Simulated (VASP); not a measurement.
A 70-atom supercell of SiC (4h) holds Si vacancy with a neighbouring C vacancy in charge state +2. It is relaxed twice with PBE, once for 0 μB (without spin polarisation) and once for a total moment of 2 μB. Each geometry then gets a single HSE06 run, with the atoms held fixed. These are HSE06 screened hybrid, VASP's PBE PAW potentials (set 64) (plane waves; VASP) values and carry that method's errors. Numerical set-up: PREC = Normal, LREAL = Auto, ISYM = 0, NELECT = 278.0, EDIFF = 1E-5, 400 eV cut-off, 1×1×1 Γ-centred mesh, Gaussian smearing of 0.050 eV, potentials Si C.

The cell is charged, with a uniform compensating background. The supercell is sampled at Γ alone, which is coarse: total energies, pressure and levels can be off, energies of defects by several tenths of an eV.

Q: Which spin state lies lower in this cell at Γ alone, and by how much?

A: The state with 0 μB lies lower, by 0.17 eV.

The cell is a supercell with a defect, built from SiC (4h). The cell's shape and the atoms' positions come from PBE relaxations, so forces remain under HSE06.
